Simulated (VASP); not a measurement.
Data:

```
Zr
1.0
    1.61692    -2.80059     0.00000
    1.61692     2.80059     0.00000
    0.00000     0.00000     5.15474
Zr
2
Direct
  0.33333   0.66667   0.25000
  0.66667   0.33333   0.75000
```

Calculation: SCAN meta-GGA, VASP's PBE PAW potentials (set 64) (plane waves; VASP). Run with 520 eV cut-off, 15×15×8 Γ-centred mesh, tetrahedra with Blöchl corrections, potentials Zr_sv.

Problem. Tabulate the total density of states (states/eV per cell) against energy (eV; zero at the valence-band maximum or, without a gap, the Fermi level), from -10 to 0.64 eV.

Solution. 
```
E (eV) | DOS (states/eV)
   -10.00 |  0.00
    -9.45 |  0.00
    -8.90 |  0.00
    -8.35 |  0.00
    -7.80 |  0.00
    -7.15 |  0.00
    -6.60 |  0.00
    -6.05 |  0.00
    -5.50 | # 0.13
    -4.95 | ## 0.21
    -4.41 | ### 0.31
    -3.86 | #### 0.46
    -3.20 | ############# 1.42
    -2.65 | ################## 2.02
    -2.10 | ######################### 2.84
    -1.55 | ################## 1.99
    -1.01 | ########################### 3.09
    -0.46 | ########## 1.18
     0.09 | ################### 2.12
     0.64 | ############################# 3.32
```
Within 2 eV below the Fermi level the largest weight inside VASP's projection spheres is Zr d.

The compound is Zr in the hcp structure. It was relaxed first.
